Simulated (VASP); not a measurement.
VASP runs on Na$_{2}$S (antifluorite) share one base input (PBE GGA, plane waves, VASP's PBE PAW potentials (set 64)) and change the settings named in each case.

### INCAR
```
LASPH  =  .True.
LWAVE  =  .False.
ENCUT  =  400   # plane-wave cut-off (eV)
ALGO  =  Normal
PREC  =  Accurate
LCHARG  =  .False.
EDIFF  =  1E-6   # SCF stop (eV)
ISMEAR  =  0
SYSTEM  =  Na2S
LREAL  =  .False.   # projection in real space or not
GGA  =  PE   # PBE
SIGMA  =  0.05   # width (eV)
NELM  =  100   # most electronic steps
ISIF  =  2   # forces and stress, cell fixed
```

### POSCAR
```
Na2S
1
    0.0000000000     3.3534930000     3.2558360000
    3.3010030000     0.0000000000     3.2558360000
    3.3010030000     3.3534930000     0.0000000000
Na S
2 1
Direct
  0.2500000000   0.2500000000   0.2500000000
  0.7500000000   0.7500000000   0.7500000000
 -0.0056700000   0.0056700000   0.0056700000
```

KPOINTS:
```
Automatic mesh
0
Gamma
5 5 5
0 0 0
```

POTCAR, in this order: Na_pv S (PBE.64 set). Program: vasp_std.

```tsv
change	E(σ→0) (eV/atom)	pressure (GPa)	largest force (eV/Å)
base run	-3.3227	-0.65	0.095
GGA = RP	-3.1394	0.70	0.102
GGA = AM	-3.2913	…	…
GGA = 91	-3.3491	-0.61	0.095
GGA removed, LMIXTAU = .TRUE., METAGGA = R2SCAN	-6.3159	-1.49	0.100
GGA removed, LMIXTAU = .TRUE., METAGGA = TPSS	-7.3858	-0.53	0.098
AGGAC = 0.0, GGA = BO, LUSE_VDW = .TRUE., PARAM1 = 0.1833333333, PARAM2 = 0.22	-1.4302	-1.32	0.097
```

### Question
Complete the blanks.

### Answer

- GGA = AM, pressure (GPa): -0.85
- GGA = AM, largest force (eV/Å): 0.091

Energies of different potentials or functionals have different zeros.

Left out are runs that ran out of time, are held back, or changed the cell or the kind of run, fixed moments of cells without a moment, rows past the twelfth, gaps on odd meshes, pressures of charged cells and columns that move by less than the noise.

The compound is Na2S in the antifluorite structure. The cell was not relaxed at this level, it is distorted from the ideal structure.
